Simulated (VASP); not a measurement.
Set up this calculation in VASP 6.6.1, as the native input.

```
Task                   : single point
Functional             : PBE
Potentials or basis    : VASP PAW PBE potentials, release 64 (Hf_pv, Te)
Cutoff                 : 520 eV
k mesh                 : 4 × 4 × 4
Occupations            : gaussian, width 0.1 eV
Spin                   : no spin polarisation
Dipole correction      : no
Further INCAR settings : ALGO = Normal; EDIFF = 1e-06; NBANDS = 26
```

The structure of Hf3Te lies in POSCAR:

```
Hf3Te
1.0
    5.3032360957      0.0000000000      0.0000000000
    0.0000000000      5.3032360957      0.0000000000
    0.0000000000      0.0000000000      5.3032360957
Hf Te
3 1
Direct
    0.5000000000      0.0000000000      0.0000000000
    0.0000000000      0.5000000000      0.0000000000
    0.0000000000      0.0000000000      0.5000000000
    0.0000000000      0.0000000000      0.0000000000
```

The cell was built by a generator and needn't be a form met in nature.

One way to write it, as run:

INCAR

```
PREC = Accurate ; ENCUT = 520
EDIFF = 1E-6 ; ISMEAR = 0
SIGMA = 0.1 ; LREAL = False
LASPH = True ; NELM = 100
ALGO = Normal ; ISIF = 2
LWAVE = False ; LCHARG = False
GGA = PE ; NBANDS = 26
```

KPOINTS

```
regular mesh
0
Gamma
  4 4 4
```

Potentials or basis: VASP PAW PBE potentials, release 64 (Hf_pv, Te).

Launch:

```console
$ cat potpaw_PBE.64/Hf_pv/POTCAR potpaw_PBE.64/Te/POTCAR > POTCAR
$ mpirun -np 1 vasp_std > vasp.out
```

It gave:

* Pressure: -0.1 GPa
* Band gap on the k mesh: none (metal or under the smearing width)

It took 42 s on 1 thread of Intel(R) Xeon(R) Platinum 8259CL CPU @ 2.50GHz (Skylake/Cascade Lake), on a shared host, peak memory 0.25 GiB.
